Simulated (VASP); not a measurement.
All values below come from PBE GGA, VASP's PBE PAW potentials (set 64) (plane waves; VASP 6.6.1).

A VASP calculation is set up with these files.

### INCAR
```
SYSTEM = TaS2
PREC = Accurate
ENCUT = 300
EDIFF = 1E-8
NELM = 100
ALGO = Normal
LREAL = .FALSE.
LASPH = .TRUE.
ISMEAR = -1
SIGMA = 0.05
GGA = PE
LMAXMIX = 6
LWAVE = .FALSE.
LCHARG = .FALSE.
ISIF = 2
LEPSILON = .TRUE.
IBRION = 8
NSW = 1
```

### POSCAR
```
TaS2
1
    3.5928710000     0.0000000000     0.0000000000
   -1.7964350000     3.1115170000     0.0000000000
    0.0000000000     0.0000000000    16.9203150000
Ta S
1 2
Direct
  0.0000000000   0.0000000000   0.5000000000
  0.3333330000   0.6666670000   0.5862960000
  0.6666670000   0.3333330000   0.4137040000
```

### KPOINTS
```
Automatic mesh
0
Gamma
6 6 1
0 0 0
```

POTCAR, in this order: Ta_pv S (PBE.64 set). Program: vasp_std.

The run wrote:

### OUTCAR
```


 HEAD OF MICROSCOPIC STATIC DIELECTRIC TENSOR (INDEPENDENT PARTICLE, excluding Hartree and local field effects)
 ------------------------------------------------------
           5.458960     0.000001     0.000000
           0.000001     5.458958     0.000000
          -0.000000     0.000000     3.116920
 ------------------------------------------------------

 MACROSCOPIC STATIC DIELECTRIC TENSOR (including local field effects in DFT)
 ------------------------------------------------------
           5.347103     0.000001    -0.000000
           0.000001     5.347101    -0.000000
           0.000000     0.000000     1.389829
 ------------------------------------------------------

 PIEZOELECTRIC TENSOR (including local field effects)  for field in x, y, z        (e  Angst)
          XX          YY          ZZ          XY          YZ          ZX
  --------------------------------------------------------------------------------
  x     0.00000     0.00000     0.00000     0.00000     0.00000     0.00000
  y     0.00000     0.00000     0.00000     0.00000     0.00000     0.00000
  z     0.00000     0.00000     0.00000     0.00000     0.00000     0.00000

 PIEZOELECTRIC TENSOR (including local field effects)  for field in x, y, z        (C/m^2)
          XX          YY          ZZ          XY          YZ          ZX
  --------------------------------------------------------------------------------
  x     0.00000     0.00000     0.00000     0.00000     0.00000     0.00000
  y     0.00000     0.00000     0.00000     0.00000     0.00000     0.00000
  z     0.00000     0.00000     0.00000     0.00000     0.00000     0.00000

 BORN EFFECTIVE CHARGES (including local field effects) (in |e|, cummulative output)
 ---------------------------------------------------------------------------------
 ion    1
    1     0.71301     0.00000    -0.00000
    2     0.00000     0.71301     0.00000
    3     0.00000     0.00000     0.28722
 ion    2
    1    -0.35651    -0.00000     0.00000
    2    -0.00000    -0.35651     0.00000
    3    -0.00000    -0.00000    -0.14361
 ion    3
    1    -0.35651    -0.00000     0.00000
    2    -0.00000    -0.35651     0.00000
    3     0.00000    -0.00000    -0.14361

   1 f  =    9.821602 THz    61.710944 2PiTHz  327.613374 cm-1    40.618863 meV

   2 f  =    9.636973 THz    60.550889 2PiTHz  321.454829 cm-1    39.855301 meV

   3 f  =    7.061679 THz    44.369837 2PiTHz  235.552252 cm-1    29.204744 meV

   4 f  =    7.061677 THz    44.369826 2PiTHz  235.552195 cm-1    29.204737 meV

   5 f  =    5.031355 THz    31.612936 2PiTHz  167.827937 cm-1    20.808003 meV

   6 f  =    5.031354 THz    31.612928 2PiTHz  167.827897 cm-1    20.807998 meV

   7 f/i=    0.003172 THz     0.019932 2PiTHz    0.105816 cm-1     0.013119 meV

   8 f/i=    0.019891 THz     0.124982 2PiTHz    0.663509 cm-1     0.082265 meV

   9 f/i=    0.019891 THz     0.124982 2PiTHz    0.663509 cm-1     0.082265 meV

 MACROSCOPIC STATIC DIELECTRIC TENSOR IONIC CONTRIBUTION
 ------------------------------------------------------
           0.098444     0.000000    -0.000000
           0.000000     0.098444    -0.000000
          -0.000000    -0.000000     0.004383
 ------------------------------------------------------

 ELASTIC MODULI CONTR FROM IONIC RELAXATION (kBar)
 Direction    XX          YY          ZZ          XY          YZ          ZX
 --------------------------------------------------------------------------------
 XX        -134.8240   -100.8073   -236.5726     -0.0000     65.6193      0.0000
 YY        -100.8073   -134.8239   -236.5725     -0.0000    -65.6193     -0.0000
 ZZ        -236.5726   -236.5725   -475.0352     -0.0000      0.0000     -0.0000
 XY          -0.0000     -0.0000     -0.0000    -17.0084     -0.0000     58.6900
 YZ          65.6193    -65.6193      0.0000     -0.0000   -253.1632     -0.0000
 ZX           0.0000     -0.0000     -0.0000     58.6900     -0.0000   -202.5191
 --------------------------------------------------------------------------------

 PIEZOELECTRIC TENSOR IONIC CONTR  for field in x, y, z        (C/m^2)
          XX          YY          ZZ          XY          YZ          ZX
  --------------------------------------------------------------------------------
  x    -0.00000    -0.00000    -0.00000     0.00000    -0.00000    -0.00000
  y     0.00000     0.00000     0.00000    -0.00000    -0.00000     0.00000
  z    -0.00000    -0.00000    -0.00000    -0.00000     0.00000     0.00000
```
(Selected blocks of OUTCAR.)

At this cut-off the stress carries a Pulay error, which pulls relaxed volumes low. The cell holds a wide vacuum, so values per volume refer to the whole cell. The dielectric response may not be converged in the k-mesh; for small gaps it tends to come out too large.

The cell is a sheet with vacuum, built from a generated structure.
